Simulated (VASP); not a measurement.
Level of theory: r2SCAN meta-GGA, VASP's PBE PAW potentials (set 64) (plane waves; VASP).

The input files of a VASP run:

File KPOINTS:
```
Automatic
0
G
  9 9 9
0 0 0
```

KPOINTS_OPT:
```
k-points along high-symmetry lines
10
Line-mode
Reciprocal
  0.000000   0.000000   0.000000 ! GAMMA
 -0.500000  -0.500000   0.000000 ! X

 -0.500000  -0.500000   0.000000 ! X
 -0.375000  -0.375000   0.250000 ! U

 -0.375000   0.000000   0.375000 ! K
  0.000000   0.000000   0.000000 ! GAMMA

  0.000000   0.000000   0.000000 ! GAMMA
  0.000000   0.000000   0.500000 ! L

  0.000000   0.000000   0.500000 ! L
 -0.500000  -0.250000   0.250000 ! W

 -0.500000  -0.250000   0.250000 ! W
 -0.500000  -0.500000   0.000000 ! X
```

**INCAR**
```
EDIFF  =  1E-7   ! SCF stop (eV)
SYSTEM  =  MgSe
NELM  =  100
LMAXMIX  =  4   ! l cut-off of mixed one-centre charges
ENCUT  =  400
LCHARG  =  F
NEDOS  =  601
LORBIT  =  11   ! lm-projected
ISIF  =  2   ! forces and stress, cell fixed
METAGGA  =  R2SCAN
LWAVE  =  F
PREC  =  Accurate
ALGO  =  Normal
LASPH  =  T
ISMEAR  =  -5   ! tetrahedra, Bloechl
LREAL  =  F   ! projection in real space or not
LMIXTAU  =  T
```

**POSCAR**
```
MgSe
1
    0.0000000000     2.9689300000     2.9689300000
    2.9689300000     0.0000000000     2.9689300000
    2.9689300000     2.9689300000     0.0000000000
Mg Se
1 1
Direct
  0.0000000000   0.0000000000   0.0000000000
  0.2500000000   0.2500000000   0.2500000000
```

POTCAR, in this order: Mg Se (PBE.64 set). Program: vasp_std.

Output of the run:

### OUTCAR
```
 ion  position               nearest neighbor table
   1  0.000  0.000  0.000-   2 2.57   2 2.57   2 2.57   2 2.57
   2  0.250  0.250  0.250-   1 2.57   1 2.57   1 2.57   1 2.57
  LATTYP: Found a face centered cubic cell.
 ALAT       =     5.9378600000
 Subroutine PRICEL returns:
 Original cell was already a primitive cell.
 Subroutine GETGRP returns: Found 24 space group operations
The static configuration has the point symmetry T_d .
The dynamic configuration has the point symmetry T_d .
 Subroutine INISYM returns: Found 24 space group operations
 Subroutine IBZKPT returns following result:
 Found     35 irreducible k-points:

 Following reciprocal coordinates:
            Coordinates               Weight
  0.000000  0.000000  0.000000      1.000000
  0.111111  0.000000  0.000000      8.000000
  0.222222  0.000000  0.000000      8.000000
  0.333333  0.000000  0.000000      8.000000
  0.444444  0.000000  0.000000      8.000000
  0.111111  0.111111  0.000000      6.000000
  0.222222  0.111111  0.000000     24.000000
  0.333333  0.111111  0.000000     24.000000
  0.444444  0.111111  0.000000     24.000000
 -0.444444  0.111111  0.000000     24.000000
 -0.333333  0.111111  0.000000     24.000000
 -0.222222  0.111111  0.000000     24.000000
 -0.111111  0.111111  0.000000     12.000000
  0.222222  0.222222  0.000000      6.000000
  0.333333  0.222222  0.000000     24.000000
  0.444444  0.222222  0.000000     24.000000
 -0.444444  0.222222  0.000000     24.000000
 -0.333333  0.222222  0.000000     24.000000
 -0.222222  0.222222  0.000000     12.000000
  0.333333  0.333333  0.000000      6.000000
  0.444444  0.333333  0.000000     24.000000
 -0.444444  0.333333  0.000000     24.000000
 -0.333333  0.333333  0.000000     12.000000
  0.444444  0.444444  0.000000      6.000000
 -0.444444  0.444444  0.000000     12.000000
  0.333333  0.222222  0.111111     24.000000
  0.444444  0.222222  0.111111     48.000000
 -0.444444  0.222222  0.111111     48.000000
  0.444444  0.333333  0.111111     24.000000
 -0.444444  0.333333  0.111111     48.000000
 -0.333333  0.333333  0.111111     48.000000
 -0.222222  0.333333  0.111111     24.000000
 -0.444444  0.444444  0.111111     24.000000
 -0.333333  0.444444  0.111111     24.000000
 -0.333333  0.444444  0.222222     24.000000
   k-points           NKPTS =     35   k-points in BZ     NKDIM =     35   number of bands    NBANDS=      8
   number of dos      NEDOS =    601   number of ions     NIONS =      2
   total plane-waves  NPLWV =  21952
   dimension x,y,z NGX =    28 NGY =   28 NGZ =   28
   dimension x,y,z NGXF=    56 NGYF=   56 NGZF=   56
   ions per type =               1   1
   PREC   = accura    normal or accurate (medium, high low for compatibility)
   ISTART =      0    job   : 0-new  1-cont  2-samecut
   ICHARG =      2    charge: 1-file 2-atom 10-const
   ISPIN  =      1    spin polarized calculation?
   LNONCOLLINEAR =      F non collinear calculations
   LSORBIT =      F    spin-orbit coupling
   INIWAV =      1    electr: 0-lowe 1-rand  2-diag
   ENCUT  =  400.0 eV  29.40 Ry    5.42 a.u.   6.85  6.85  6.85*2*pi/ulx,y,z
   NELM   =    100;   NELMIN=  2; NELMDL= -5     # of ELM steps
   EDIFF  = 0.1E-06   stopping-criterion for ELM
   LREAL  =      F    real-space projection
   NLSPLINE    = F    spline interpolate recip. space projectors
   LMAXMIX     =    4 max onsite mixed and CHGCAR
   VOSKOWN=      0    Vosko Wilk Nusair interpolation
   EDIFFG = 0.1E-05   stopping-criterion for IOM
   NSW    =      0    number of steps for IOM
   NBLOCK =      1;   KBLOCK =      1    inner block; outer block
   IBRION =     -1    ionic relax: 0-MD 1-quasi-New 2-CG
...
```

**OSZICAR**
```
       N       E                     dE             d eps       ncg     rms          rms(c)
DAV:   1     0.730741334945E+01    0.73074E+01   -0.29877E+03   576   0.629E+02
DAV:   2    -0.217913962332E+02   -0.29099E+02   -0.28651E+02   736   0.958E+01
DAV:   3    -0.228679860265E+02   -0.10766E+01   -0.10766E+01   672   0.253E+01
DAV:   4    -0.228718922895E+02   -0.39063E-02   -0.39063E-02   888   0.179E+00
DAV:   5    -0.228718981589E+02   -0.58694E-05   -0.58694E-05   712   0.515E-02    0.336E+00
DAV:   6    -0.213977742012E+02    0.14741E+01   -0.12372E+00   560   0.682E+00    0.243E+00
DAV:   7    -0.213334929634E+02    0.64281E-01   -0.35531E-01   640   0.372E+00    0.915E-01
DAV:   8    -0.215005538768E+02   -0.16706E+00   -0.18276E-01   560   0.455E+00    0.539E-01
DAV:   9    -0.213747888341E+02    0.12577E+00   -0.25814E-02   560   0.210E+00    0.159E-01
DAV:  10    -0.213902921484E+02   -0.15503E-01   -0.31594E-03   632   0.581E-01    0.145E-01
DAV:  11    -0.213919625378E+02   -0.16704E-02   -0.69512E-05   840   0.854E-02    0.138E-01
DAV:  12    -0.213941478301E+02   -0.21853E-02   -0.51511E-03   568   0.817E-01    0.723E-02
DAV:  13    -0.213966216982E+02   -0.24739E-02   -0.13341E-03   576   0.458E-01    0.453E-02
DAV:  14    -0.213966150779E+02    0.66203E-05   -0.93087E-06   832   0.369E-02    0.411E-02
DAV:  15    -0.213967911396E+02   -0.17606E-03   -0.12241E-04   576   0.134E-01    0.168E-02
DAV:  16    -0.213967758205E+02    0.15319E-04   -0.14501E-04   576   0.156E-01    0.503E-03
DAV:  17    -0.213967848081E+02   -0.89876E-05   -0.66586E-06   840   0.279E-02    0.585E-03
DAV:  18    -0.213967935954E+02   -0.87873E-05   -0.71144E-06   576   0.318E-02    0.352E-03
DAV:  19    -0.213968408518E+02   -0.47256E-04   -0.10642E-05   576   0.421E-02    0.221E-03
DAV:  20    -0.213968292754E+02    0.11576E-04   -0.11235E-06   624   0.147E-02    0.145E-03
DAV:  21    -0.213968374914E+02   -0.82160E-05   -0.33794E-07   576   0.785E-03    0.453E-04
DAV:  22    -0.213968345682E+02    0.29232E-05   -0.46135E-08   496   0.235E-03    0.184E-04
DAV:  23    -0.213968356028E+02   -0.10346E-05   -0.10193E-08   312   0.123E-03    0.102E-04
DAV:  24    -0.213968346954E+02    0.90742E-06   -0.41679E-09   304   0.733E-04    0.826E-05
DAV:  25    -0.213968348309E+02   -0.13555E-06   -0.84946E-10   304   0.296E-04    0.239E-05
DAV:  26    -0.213968348047E+02    0.26264E-07   -0.65502E-11   304   0.767E-05
   1 F= -.21396835E+02 E0= -.21396835E+02  d E =0.000000E+00
       N       E                     dE             ncg
       N       E                     dE             ncg
```

OUTCAR:
```
------------------------ aborting loop because EDIFF is reached ----------------------------------------
  FORCE on cell =-STRESS in cart. coord.  units (eV):
  Direction    XX          YY          ZZ          XY          YZ          ZX
  --------------------------------------------------------------------------------------
  Total        0.0018299      0.0018299      0.0018299      0.0000000      0.0000000     -0.0000000
  in kB        0.0560144      0.0560144      0.0560144      0.0000000      0.0000000     -0.0000000
  external PRESSURE =       0.0560144 kB  Pullay stress =       0.0000000 kB
  volume of cell :       52.34
      direct lattice vectors                 reciprocal lattice vectors
     0.000000000  2.968930000  2.968930000    -0.168410842  0.168410842  0.168410842
     2.968930000  0.000000000  2.968930000     0.168410842 -0.168410842  0.168410842
     2.968930000  2.968930000  0.000000000     0.168410842  0.168410842 -0.168410842
 POSITION                                       TOTAL-FORCE (eV/Angst)
 -----------------------------------------------------------------------------------
      0.00000      0.00000      0.00000         0.000000     -0.000000      0.000000
      1.48446      1.48446      1.48446        -0.000000      0.000000     -0.000000
 -----------------------------------------------------------------------------------
    total drift:                                0.000009      0.000009      0.000009
  FREE ENERGIE OF THE ION-ELECTRON SYSTEM (eV)
  ---------------------------------------------------
  free  energy   TOTEN  =       -21.3968348047 eV

  energy  without entropy=      -21.3968348047  energy(sigma->0) =      -21.39683480

 total charge

# of ion       s       p       d       tot
------------------------------------------
    1        0.155   0.134   0.031   0.319
    2        1.421   2.568   0.008   3.998
--------------------------------------------------
tot          1.576   2.702   0.039   4.317
```
(Selected blocks of OUTCAR.)

The structure comes from a computed database's MgSe entry (F-43m); how it stands against other phases isn't given here. The cell was not relaxed at this level.
